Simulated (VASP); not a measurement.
Calculation: PBE GGA, VASP's PBE PAW potentials (set 64) (plane waves; VASP).

A VASP calculation is set up with these files.

### KPOINTS
```
Automatic mesh
0
Gamma
11 11 10
0 0 0
```

**POSCAR**
```
As
1
    3.7241950000    -1.8363760000     0.0000000000
    3.7241950000     1.8363760000     0.0000000000
    2.7524180000     0.0000000000     3.1656810000
As
2
Direct
  0.2270000000   0.2270000000   0.2270000000
  0.7764260000   0.7764260000   0.7730000000
```

INCAR:
```
# general
SYSTEM   =  As
PREC     =  Accurate
ENCUT    =  250
LREAL    =  F
LASPH    =  T

# electronic loop
EDIFF    =  1E-6
NELM     =  100
ALGO     =  Normal
LMAXMIX  =  4

# smearing
ISMEAR   =  1
SIGMA    =  0.1

# functional
GGA      =  PE

# ions
ISIF     =  2

# output
LWAVE    =  F
LCHARG   =  F
```

POTCAR, in this order: As (PBE.64 set). Program: vasp_std.

The resulting files:

OSZICAR:
```
       N       E                     dE             d eps       ncg     rms          rms(c)
DAV:   1     0.164031522915E+02    0.16403E+02   -0.28902E+03  6176   0.511E+02
DAV:   2    -0.860814640321E+01   -0.25011E+02   -0.24029E+02  9294   0.952E+01
DAV:   3    -0.932192882403E+01   -0.71378E+00   -0.71155E+00  6933   0.183E+01
DAV:   4    -0.932497858526E+01   -0.30498E-02   -0.30492E-02  7507   0.128E+00
DAV:   5    -0.932498637837E+01   -0.77931E-05   -0.77931E-05  6854   0.556E-02    0.344E+00
DAV:   6    -0.931207585933E+01    0.12911E-01   -0.71488E-03  6693   0.616E-01    0.207E+00
DAV:   7    -0.930598955574E+01    0.60863E-02   -0.14971E-02  6455   0.928E-01    0.837E-02
DAV:   8    -0.930612125029E+01   -0.13169E-03   -0.51609E-04  6270   0.170E-01    0.343E-02
DAV:   9    -0.930616928609E+01   -0.48036E-04   -0.72175E-05  7037   0.659E-02    0.127E-02
DAV:  10    -0.930616992813E+01   -0.64204E-06   -0.55371E-06  6897   0.160E-02
   1 F= -.93061699E+01 E0= -.93062575E+01  d E =0.262741E-03
```

File OUTCAR:
```
------------------------ aborting loop because EDIFF is reached ----------------------------------------
  FORCE on cell =-STRESS in cart. coord.  units (eV):
  Direction    XX          YY          ZZ          XY          YZ          ZX
  --------------------------------------------------------------------------------------
  Total        0.6603249      1.7079738      0.8953149      0.0000000      0.0000000      0.2188270
  in kB       24.4330162     63.1976047     33.1279997      0.0000000      0.0000000      8.0969271
  external PRESSURE =      40.2528735 kB  Pullay stress =       0.0000000 kB
  volume of cell :       43.30
      direct lattice vectors                 reciprocal lattice vectors
     3.724195000 -1.836376000  0.000000000     0.134257202 -0.272275395 -0.116730631
     3.724195000  1.836376000  0.000000000     0.134257202  0.272275395 -0.116730631
     2.752418000  0.000000000  3.165681000     0.000000000  0.000000000  0.315887798
 POSITION                                       TOTAL-FORCE (eV/Angst)
 -----------------------------------------------------------------------------------
      2.31558      0.00000      0.71861         0.375582      0.000000      0.135655
      7.91074      0.00000      2.44707        -0.375582      0.000000     -0.135655
 -----------------------------------------------------------------------------------
    total drift:                                0.000004      0.000000      0.000000
  FREE ENERGIE OF THE ION-ELECTRON SYSTEM (eV)
  ---------------------------------------------------
  free  energy   TOTEN  =        -9.3061699281 eV

  energy  without entropy=       -9.3064326696  energy(sigma->0) =       -9.30625751
```
(Selected blocks of OUTCAR.)

At this cut-off the stress carries a Pulay error, which pulls relaxed volumes low.

The crystal is As in a distorted a7 structure: the cell is strained and the second atom is shifted off its ideal site, which lowers the symmetry from R-3m to C2/m and adds to the forces and the uneven stress. The cell was not relaxed at this level. The run is one of a series of settings (ENCUT = 250 against the base run), some of them coarse on purpose.
